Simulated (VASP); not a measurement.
Output of a VASP run:

### OSZICAR
```
       N       E                     dE             d eps       ncg     rms          rms(c)
DAV:   1     0.398618153273E+02    0.39862E+02   -0.57790E+03   320   0.117E+03
DAV:   2    -0.208054169194E+01   -0.41942E+02   -0.40011E+02   414   0.192E+02
DAV:   3    -0.778645347915E+01   -0.57059E+01   -0.56841E+01   538   0.536E+01
DAV:   4    -0.803381620250E+01   -0.24736E+00   -0.24728E+00   490   0.120E+01
DAV:   5    -0.803654635242E+01   -0.27301E-02   -0.27301E-02   482   0.130E+00    0.274E+00
DAV:   6    -0.783666779350E+01    0.19988E+00   -0.35651E-01   342   0.272E+00    0.168E+00
DAV:   7    -0.781899837144E+01    0.17669E-01   -0.16161E-01   422   0.209E+00    0.722E-01
DAV:   8    -0.782591881165E+01   -0.69204E-02   -0.22435E-02   396   0.106E+00    0.218E-01
DAV:   9    -0.782587056258E+01    0.48249E-04   -0.12143E-03   416   0.229E-01    0.117E-01
DAV:  10    -0.782619934347E+01   -0.32878E-03   -0.61942E-04   352   0.172E-01    0.473E-02
DAV:  11    -0.782620848041E+01   -0.91369E-05   -0.14926E-05   434   0.407E-02    0.209E-02
DAV:  12    -0.782621577969E+01   -0.72993E-05   -0.14751E-05   362   0.282E-02    0.480E-03
DAV:  13    -0.782621540565E+01    0.37404E-06   -0.11981E-06   316   0.955E-03
   1 F= -.78262154E+01 E0= -.78262154E+01  d E =-.782622E+01
       N       E                     dE             d eps       ncg     rms          rms(c)
DAV:   1    -0.782892044685E+01   -0.27047E-02   -0.36299E-02   328   0.137E+00    0.264E-01
DAV:   2    -0.782740003127E+01    0.15204E-02   -0.53926E-03   382   0.571E-01    0.144E-01
DAV:   3    -0.782708317152E+01    0.31686E-03   -0.12218E-03   334   0.205E-01    0.633E-02
DAV:   4    -0.782707378060E+01    0.93909E-05   -0.68576E-05   462   0.634E-02    0.218E-02
DAV:   5    -0.782707495165E+01   -0.11711E-05   -0.15382E-05   536   0.360E-02    0.106E-02
DAV:   6    -0.782707444495E+01    0.50670E-06   -0.12992E-06   252   0.142E-02
   2 F= -.78270744E+01 E0= -.78270744E+01  d E =-.859039E-03
       N       E                     dE             d eps       ncg     rms          rms(c)
DAV:   1    -0.782788653492E+01   -0.81158E-03   -0.12638E-02   328   0.806E-01    0.156E-01
DAV:   2    -0.782735783321E+01    0.52870E-03   -0.18595E-03   378   0.338E-01    0.847E-02
DAV:   3    -0.782725002315E+01    0.10781E-03   -0.42070E-04   332   0.120E-01    0.372E-02
DAV:   4    -0.782724703472E+01    0.29884E-05   -0.23991E-05   456   0.375E-02    0.127E-02
DAV:   5    -0.782724768787E+01   -0.65315E-06   -0.51825E-06   440   0.211E-02
   3 F= -.78272477E+01 E0= -.78272477E+01  d E =-.103228E-02
```

OUTCAR:
```
------------------------ aborting loop because EDIFF is reached ----------------------------------------
  FORCE on cell =-STRESS in cart. coord.  units (eV):
  Direction    XX          YY          ZZ          XY          YZ          ZX
  --------------------------------------------------------------------------------------
  Total        0.0060656      0.0060656      0.0060656      0.0000000      0.0000000      0.0000000
  in kB        0.1803978      0.1803978      0.1803978      0.0000000      0.0000000      0.0000000
  external PRESSURE =       0.1803978 kB  Pullay stress =       0.0000000 kB
  volume of cell :       53.87
      direct lattice vectors                 reciprocal lattice vectors
     0.000000000  2.997597898  2.997597898    -0.166800224  0.166800224  0.166800224
     2.997597898  0.000000000  2.997597898     0.166800224 -0.166800224  0.166800224
     2.997597898  2.997597898  0.000000000     0.166800224  0.166800224 -0.166800224
 POSITION                                       TOTAL-FORCE (eV/Angst)
 -----------------------------------------------------------------------------------
      1.49880      1.49880      1.49880        -0.000000     -0.000000     -0.000000
      4.49640      4.49640      4.49640         0.000000      0.000000      0.000000
      0.00000      0.00000      0.00000        -0.000000     -0.000000      0.000000
 -----------------------------------------------------------------------------------
    total drift:                                0.000000     -0.000000      0.000000
  FREE ENERGIE OF THE ION-ELECTRON SYSTEM (eV)
  ---------------------------------------------------
  free  energy   TOTEN  =        -7.8272476879 eV

  energy  without entropy=       -7.8272476879  energy(sigma->0) =       -7.82724769

 reached required accuracy - stopping structural energy minimisation
```
(Selected blocks of OUTCAR.)

File POSCAR:
```
Li2Se
1
    0.0000000000     2.9854506504     2.9854506504
    2.9854506504     0.0000000000     2.9854506504
    2.9854506504     2.9854506504     0.0000000000
Li Se
2 1
Direct
  0.2500000000   0.2500000000   0.2500000000
  0.7500000000   0.7500000000   0.7500000000
  0.0000000000   1.0000000000   0.0000000000
```

Question: Reconstruct the remaining input files.

Answer: Several could match; the one computed here: the input of the run itself, vdW-DF-cx, plane waves, VASP's PBE PAW potentials (set 64).

### KPOINTS
```
Automatic
0
gamma
 6 6 6
```

### INCAR
```
SYSTEM = Li2Se
PREC = Accurate; ENCUT = 520; LREAL = F
LASPH = T
EDIFF = 1E-6; NELM = 100; ALGO = Normal
LMAXMIX = 4
ISMEAR = 0; SIGMA = 0.05
GGA = CX; LUSE_VDW = T; AGGAC = 0.0
IBRION = 2; NSW = 60; ISIF = 3
EDIFFG = -0.02
LWAVE = F; LCHARG = F
```

POTCAR, in this order: Li_sv Se (PBE.64 set). Program: vasp_std.

The compound is Li2Se in the antifluorite structure. This run relaxes it. Symmetry was kept, so distortions that lower it aren't found. The start is the result of an earlier pass.
